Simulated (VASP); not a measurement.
Calculation: revPBE GGA, VASP's PBE PAW potentials (set 64) (plane waves; VASP).

VASP ran on this input.

POSCAR:
```
Ag2O
1.0
  4.8225947201   0.0000000000   0.0000000000
  0.0000000000   4.8225947201   0.0000000000
  0.0000000000   0.0000000000   4.8225947201
Ag O
4 2
Cart
  3.6169460401   1.2056486800   3.6169460401
  1.2056486800   3.6169460401   3.6169460401
  3.6169460401   3.6169460401   1.2056486800
  1.2056486800   1.2056486800   1.2056486800
  0.0000000000   0.0000000000   0.0000000000
  2.4112973600   2.4112973600   2.4112973600
```

### INCAR
```
SYSTEM = Ag2O
PREC = Accurate; ENCUT = 520; LREAL = .FALSE.
LASPH = .TRUE.
EDIFF = 1E-7; NELM = 100; ALGO = Normal
LMAXMIX = 4
ISMEAR = 1; SIGMA = 0.1
GGA = RE
ISIF = 2
LWAVE = .FALSE.; LCHARG = .FALSE.
```

**KPOINTS**
```
Automatic mesh
0
Gamma
6 6 6
0 0 0
```

POTCAR, in this order: Ag O (PBE.64 set). Program: vasp_std.

Q: What will the output report for the number of irreducible k-points (NKPTS), largest plane-wave count, number of space-group operations, FFT grid (NGX, NGY, NGZ)?

A: 
number of irreducible k-points (NKPTS): 20
largest plane-wave count: 3040
number of space-group operations: 48
FFT grid (NGX, NGY, NGZ): 36 × 36 × 36

The compound is Ag2O in the cuprite structure. This cell is one point of a volume scan, at 0.97 of the reference volume.
